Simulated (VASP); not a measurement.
# Ca3AgC (a cell with a defect) in VASP: single point with PBE

Aim: the single point of Ca3AgC (a cell with a defect) with PBE.

Everything below comes from runs of VASP 6.6.1. Logs are shortened: lines on timing, memory, paths and dates and some standing lists are left out, and cuts for length are marked.

## (1) Starting point

The cell holds a defect, 10 atoms: a = 6.501 Å, b = 4.482 Å, c = 6.634 Å, α = 88.98°, β = 91.12°, γ = 92.06°.

The cell was built by a generator and needn't be a form met in nature.

## (2) Single point, PBE

Input file INCAR:

```
SYSTEM = Ca3AgC
PREC     = Accurate       ! precision mode
ENCUT    = 520            ! plane-wave cutoff, eV
EDIFF    = 1E-6           ! SCF threshold, eV
ISMEAR   = -1             ! smearing method
SIGMA    = 0.1295         ! smearing width, eV
LREAL    = .FALSE.        ! projectors in reciprocal space
LASPH    = .TRUE.         ! aspherical terms in the spheres
NELM     = 100            ! most SCF steps
ALGO     = Fast           ! electronic algorithm
ISIF     = 2              ! what is computed and relaxed
LWAVE    = .FALSE.        ! write WAVECAR
LCHARG   = .FALSE.        ! write CHGCAR
GGA      = PE             ! functional
NELECT   = 91.0         
NBANDS   = 56             ! bands
```

Input file KPOINTS:

```
Automatic mesh
0
Gamma
  3 4 3
  0 0 0.5
```

Input file POSCAR:

```
Ca3AgC
1.0
    4.5508440000     -0.1152870000     -4.6407710000
   -0.0289920000      4.4814710000      0.0862950000
    4.6457380000      0.0573030000      4.7356650000
Ag Ca C
2 6 2
Direct
    0.0014840000      0.5079280000      0.5036660000
    0.2484080000      0.9875500000      0.7545550000
    0.4979260000      0.4898950000      0.9973210000
    0.2523070000      0.0008600000      0.2363450000
    0.7590150000      0.0037590000      0.7344180000
    0.0021530000      0.5131830000      0.0020780000
    0.5102160000      0.5016160000      0.4993190000
    0.7561630000      0.0207150000      0.2420490000
    0.9989090000      0.0070670000      0.0016420000
    0.5033950000      0.9884330000      0.4935590000
```

Potentials or basis: VASP PAW PBE potentials, release 64 (Ag, Ca_sv, C).

On the command line:

```console
cat potpaw_PBE.64/Ag/POTCAR potpaw_PBE.64/Ca_sv/POTCAR potpaw_PBE.64/C/POTCAR > POTCAR
mpirun -np 1 vasp_std > vasp.out
```

OUTCAR:

```text
SYSTEM = Ca3AgC
   PREC = Accurate
   ENCUT = 520
   EDIFF = 1E-6
   ISMEAR = -1
   LREAL = .FALSE.
   LASPH = .TRUE.
   NELM = 100
   ISIF = 2
   GGA = PE
   NELECT = 91.0

 ion  position               nearest neighbor table
   1  0.001  0.508  0.504-   5 3.11   2 3.12   8 3.18   7 3.19   5 3.20   4 3.22   2 3.29   8 3.29
                             6 3.31   7 3.31   6 3.33   4 3.39
   2  0.248  0.988  0.755-   9 2.33  10 2.42   6 3.08   1 3.12   3 3.17   5 3.19   4 3.20   3 3.20
                             7 3.28   1 3.29   7 3.32   5 3.32   6 3.36
   3  0.498  0.490  0.997-   4 3.10   8 3.15   2 3.17   2 3.20
   4  0.252  0.001  0.236-   9 2.25  10 2.34   3 3.10   6 3.10   2 3.20   1 3.22   1 3.39
   5  0.759  0.004  0.734-  10 2.28   9 2.34   1 3.11   7 3.14   7 3.17   2 3.19   1 3.20   2 3.32

   6  0.002  0.513  0.002-   9 2.21   9 2.27   2 3.08   4 3.10   8 3.11   1 3.31   1 3.33   2 3.36

   7  0.510  0.502  0.499-  10 2.18  10 2.30   5 3.14   5 3.17   1 3.19   2 3.28   1 3.31   2 3.32

   8  0.756  0.021  0.242-   9 2.27  10 2.36   6 3.11   3 3.15   1 3.18   1 3.29
   9  0.999  0.007  0.002-   6 2.21   4 2.25   6 2.27   8 2.27   2 2.33   5 2.34
  10  0.503  0.988  0.494-   7 2.18   5 2.28   7 2.30   4 2.34   8 2.36   2 2.42

  LATTYP: Found a triclinic cell.
 ALAT       =     4.4823955300
 B/A-ratio  =     1.7713658789
 C/A-ratio  =     1.4502929636
 COS(alpha) =     0.0040172534
 COS(beta)  =     0.0360021020
 COS(gamma) =     0.5496224831

  Lattice vectors:

 A1 = (  -0.0289920000,   4.4814710000,   0.0862950000)
 A2 = (  -4.6747300000,   4.4241680000,  -4.6493700000)
 A3 = (  -4.5508440000,   0.1152870000,   4.6407710000)

Analysis of symmetry for initial positions (statically):
=====================================================================
 Subroutine PRICEL returns:
 Original cell was already a primitive cell.

 Routine SETGRP: Setting up the symmetry group for a
 triclinic supercell.

 Subroutine GETGRP returns: Found  1 space group operations
 (whereof  1 operations were pure point group operations)
 out of a pool of  2 trial point group operations.

The static configuration has the point symmetry C_1 .

Analysis of symmetry for dynamics (positions and initial velocities):
=====================================================================
 Subroutine PRICEL returns:
 Original cell was already a primitive cell.

 Routine SETGRP: Setting up the symmetry group for a
 triclinic supercell.

 Subroutine GETGRP returns: Found  1 space group operations
 (whereof  1 operations were pure point group operations)
 out of a pool of  2 trial point group operations.

The dynamic configuration has the point symmetry C_1 .

 Subroutine INISYM returns: Found  1 space group operations
 (whereof  1 operations are pure point group operations),
 and found     1 'primitive' translations

----------------------------------------------------------------------------------------

                                     Primitive cell

  volume of cell :     193.1242

  direct lattice vectors                    reciprocal lattice vectors
     4.550844000 -0.115287000 -4.640771000     0.109866084  0.002786809 -0.107813524
    -0.028992000  4.481471000  0.086295000     0.001450002  0.223229802 -0.004123617
     4.645738000  0.057303000  4.735665000     0.107638147 -0.001336807  0.105585588

  length of vectors
     6.500786697  4.482395530  6.634205920     0.153954794  0.223272594  0.150784860

  position of ions in fractional coordinates (direct lattice)
     0.001484000  0.507928000  0.503666000
     0.248408000  0.987550000  0.754555000
     0.497926000  0.489895000  0.997321000
     0.252307000  0.000860000  0.236345000
     0.759015000  0.003759000  0.734418000
     0.002153000  0.513183000  0.002078000
     0.510216000  0.501616000  0.499319000
     0.756163000  0.020715000  0.242049000
     0.998909000  0.007067000  0.001642000
     0.503395000  0.988433000  0.493559000

  ion indices of the primitive-cell ions
   primitive index   ion index
                 1           1
                 2           2
                 3           3
                 4           4
                 5           5
                 6           6
                 7           7
                 8           8
                 9           9
                10          10

----------------------------------------------------------------------------------------

 KPOINTS: Automatic mesh

Automatic generation of k-mesh.
 Grid dimensions read from file:
 generate k-points for:    3    4    3

 Generating k-lattice:

  Cartesian coordinates                     Fractional coordinates (reciprocal lattice)
     0.036622028  0.000928936 -0.035937841     0.333333333  0.000000000  0.000000000
     0.000362501  0.055807451 -0.001030904     0.000000000  0.250000000  0.000000000
     0.035879382 -0.000445602  0.035195196     0.000000000 -0.000000000  0.333333333

  Length of vectors
     0.051318265  0.055818149  0.050261620

  Shift w.r.t. Gamma in fractional coordinates (k-lattice)
     0.000000000  0.000000000  0.500000000

 Subroutine IBZKPT returns following result:
 ===========================================

 Found     19 irreducible k-points:

 Following reciprocal coordinates:
            Coordinates               Weight
  0.000000  0.000000  0.166667      2.000000
  0.333333  0.000000  0.166667      2.000000
 -0.333333  0.000000  0.166667      2.000000
  0.000000  0.250000  0.166667      2.000000
  0.333333  0.250000  0.166667      2.000000
 -0.333333  0.250000  0.166667      2.000000
[... 11 lines left out ...]
  0.000000  0.500000  0.500000      1.000000
  0.333333  0.500000  0.500000      2.000000
   k-points           NKPTS =     19   k-points in BZ     NKDIM =     19   number of bands    NBANDS=     56
   number of dos      NEDOS =    301   number of ions     NIONS =     10
   total plane-waves  NPLWV =  86400
   dimension x,y,z NGX =    48 NGY =   36 NGZ =   50
   dimension x,y,z NGXF=    96 NGYF=   72 NGZF=  100
   ions per type =               2   6   2
   NGX,Y,Z   is equivalent  to a cutoff of  12.28, 13.35, 12.53 a.u.
   NGXF,Y,Z  is equivalent  to a cutoff of  24.55, 26.70, 25.06 a.u.
 SYSTEM =  Ca3AgC
   PREC   = accura    normal or accurate (medium, high low for compatibility)
   ISTART =      0    job   : 0-new  1-cont  2-samecut
   ICHARG =      2    charge: 1-file 2-atom 10-const
   ISPIN  =      1    spin polarized calculation?
   LNONCOLLINEAR =      F non collinear calculations
   LSORBIT =      F    spin-orbit coupling
   LASPH  =      T    aspherical Exc in radial PAW
   ENCUT  =  520.0 eV  38.22 Ry    6.18 a.u.  12.09  8.33 12.34*2*pi/ulx,y,z
   NELM   =    100;   NELMIN=  2; NELMDL= -5     # of ELM steps
   EDIFF  = 0.1E-05   stopping-criterion for ELM
[... 8 lines left out ...]
   TEBEG  =    0.0;   TEEND  =   0.0 temperature during run
   PSTRESS=    0.0 pullay stress
   NELECT =      91.0000    total number of electrons
   NUPDOWN=      -1.0000    fix difference up-down
   EMIN   =  10.00;   EMAX   =-10.00  energy-range for DOS
   EFERMI =   0.00;   METHOD = LEGACY
   ISMEAR =    -1;   SIGMA  =   0.13  broadening in eV -4-tet -1-fermi 0-gaus
   EFERMI_NEDOS =   21; number of points for ismear=-14 and -15
   IALGO  =     68    algorithm
   IMIX   =      4    mixing-type and parameters
     AMIX     =   0.40;   BMIX     =  1.00
     AMIX_MAG =   1.60;   BMIX_MAG =  1.00
  volume/ion in A,a.u.               =      19.31       130.33
  Fermi-wavevector in a.u.,A,eV,Ry     =   1.273923  2.407365 22.080608  1.622879
  Thomas-Fermi vector in A             =   2.406719
   LORBIT       =      0    0 simple, 1 ext, 2 COOP (PROOUT), +10 PAW based schemes
   GGA     = PE    functional components
   LHFCALC =     F    Hartree Fock is set to
   AEXX    =    0.0000 exact exchange contribution
   IVDW    =     0    specifies the selected vdW correction
   LEPSILON=     F    determine dielectric tensor
   LRPA    =     F    only Hartree local field effects (RPA)
 non-spin polarized calculation
 RMM-DIIS sequential band-by-band and
  energy-cutoff  :      520.00
  volume of cell :      193.12
 maximum number of plane-waves:      5220
   NGX = 25   NGY = 17   NGZ = 25

 number of electron      90.9999999 magnetization

 Free energy of the ion-electron system (eV)
  ---------------------------------------------------
  ext. energy  EPLUGINS =         0.00000000
  ---------------------------------------------------
  free energy    TOTEN  =       -24.39099058 eV

  energy without entropy =      -23.98943559  energy(sigma->0) =      -24.19021308

 E-fermi :   5.2160     XC(G=0): -10.3341

 val. band max:        5.2039777857   @ k =   0.0000   0.0000   0.5000
 cond. band min:       5.2304417276   @ k =   0.3333   0.5000   0.5000
 fundamental gap:      0.0264639419
 Fermi energy:         5.2160117966

 k-point     1 :       0.0000    0.0000    0.1667
  band No.  band energies     occupation
      1     -36.3932      2.00000
      2     -34.8606      2.00000
      3     -34.7273      2.00000
      4     -34.7153      2.00000
      5     -34.5719      2.00000
      6     -34.5369      2.00000
[... 48 lines left out ...]
     55       8.1577      0.00000
     56       8.3324      0.00000

 k-point     2 :       0.3333    0.0000    0.1667
  band No.  band energies     occupation
      1     -36.3929      2.00000
      2     -34.8546      2.00000
      3     -34.7363      2.00000
      4     -34.7149      2.00000
      5     -34.5672      2.00000
      6     -34.5394      2.00000
[... 48 lines left out ...]
     55       7.8428      0.00000
     56       8.0141      0.00000

 k-point     3 :      -0.3333    0.0000    0.1667
  band No.  band energies     occupation
      1     -36.3929      2.00000
      2     -34.8549      2.00000
      3     -34.7365      2.00000
      4     -34.7137      2.00000
      5     -34.5701      2.00000
      6     -34.5372      2.00000
[... 877 lines left out ...]
 k-point    18 :       0.0000    0.5000    0.5000
  band No.  band energies     occupation
      1     -36.3910      2.00000
      2     -34.8474      2.00000
      3     -34.7202      2.00000
      4     -34.7078      2.00000
      5     -34.5821      2.00000
      6     -34.5518      2.00000
[... 48 lines left out ...]
     55       8.1554      0.00000
     56       8.2734      0.00000

 k-point    19 :       0.3333    0.5000    0.5000
  band No.  band energies     occupation
      1     -36.3908      2.00000
      2     -34.8430      2.00000
      3     -34.7246      2.00000
      4     -34.7079      2.00000
      5     -34.5826      2.00000
      6     -34.5518      2.00000
[... 48 lines left out ...]
     55       8.2065      0.00000
     56       8.4624      0.00000

------------------------ aborting loop because EDIFF is reached ----------------------------------------

  FORCE on cell =-STRESS in cart. coord.  units (eV):
  Direction    XX          YY          ZZ          XY          YZ          ZX
  --------------------------------------------------------------------------------------
  -------------------------------------------------------------------------------------
  Total       33.0393511     36.8764302     20.0346275     -0.2861448     -0.9435538     -0.7313401
  in kB      274.0976898    305.9304736    166.2092304     -2.3738850     -7.8278149     -6.0672688
  external PRESSURE =     248.7457980 kB  Pullay stress =       0.0000000 kB

 VOLUME and BASIS-vectors are now :
 -----------------------------------------------------------------------------
  energy-cutoff  :      520.00
  volume of cell :      193.12
      direct lattice vectors                 reciprocal lattice vectors
     4.550844000 -0.115287000 -4.640771000     0.109866084  0.002786809 -0.107813524
    -0.028992000  4.481471000  0.086295000     0.001450002  0.223229802 -0.004123617
     4.645738000  0.057303000  4.735665000     0.107638147 -0.001336807  0.105585588

 POSITION                                       TOTAL-FORCE (eV/Angst)
 -----------------------------------------------------------------------------------
      2.33193      2.30496      2.42214         0.138443      0.044361     -0.218193
      4.60730      4.44028      2.50574        -0.083716      0.147369     -0.480958
      6.88507      2.19520      2.45449        -0.995232      0.267659     -0.286377
      2.24618     -0.01169     -0.05157         0.804093     -0.184344      1.186606
      6.86596     -0.02857     -0.04413         0.487861      0.060686     -0.758163
      0.00457      2.29969      0.04413        -0.183552     -0.420760     -0.633892
      4.62708      2.21777      0.04010        -0.172488     -0.767627      0.832026
      4.56508      0.01953     -2.36113         1.082974     -0.339272      0.442980
      4.55330     -0.08340     -4.62732        -0.615237      0.381140     -0.547068
      4.55516      4.39988      0.08649        -0.463147      0.810788      0.463041
 -----------------------------------------------------------------------------------
    total drift:                               -0.000343      0.000255      0.000071

  FREE ENERGIE OF THE ION-ELECTRON SYSTEM (eV)
  ---------------------------------------------------
  free  energy   TOTEN  =       -24.3909905759 eV

  energy  without entropy=      -23.9894355852  energy(sigma->0) =      -24.19021308
```

Run time: 4.7 min. Hardware: 1 thread of AMD EPYC 9R45 (Zen 5), shared host; peak memory 0.34 GiB.

Results:

- Free energy: -24.3910 eV
- Largest force: 1.445 eV/Å
- Band gap on the k mesh: none (metal or under the smearing width)

Forces on the atoms (eV/Å):
```
Ag   0.138  0.044 -0.218
Ag  -0.084  0.147 -0.481
Ca  -0.995  0.268 -0.286
Ca   0.804 -0.184  1.187
Ca   0.488  0.061 -0.758
Ca  -0.184 -0.421 -0.634
Ca  -0.172 -0.768  0.832
Ca   1.083 -0.339  0.443
C   -0.615  0.381 -0.547
C   -0.463  0.811  0.463
```

Caveat: the cell carries a net charge on a neutralising background, which shifts energy and pressure; the cell is charged against a uniform background, so pressure and absolute levels hang on convention.
